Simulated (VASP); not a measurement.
Enthalpies of ZnO started in several structure types, each of which keeps its space group, in meV/atom over the wurtzite form. Calculation: PBEsol GGA, VASP's PBE PAW potentials (set 64) (plane waves; VASP).

```tsv
P (GPa)	wurtzite	NiAs type	CsCl type
0	0	190	673
5	0	130	595
10	0	74	521
20	0	-31	383
30	0	-127	254
45	0	-261	74
```

Task: Which of these forms has the lowest enthalpy at each pressure?

Result: The wurtzite form is lowest at zero pressure; NiAs type takes over from wurtzite near 17 GPa (by linear interpolation, static lattice, among these forms alone). This isn't the transition of real ZnO, which goes from wurtzite to rocksalt under pressure; the rocksalt form is not in the table.

Structures that changed their space group on the way, and pressures that one of them lacks, are left out.
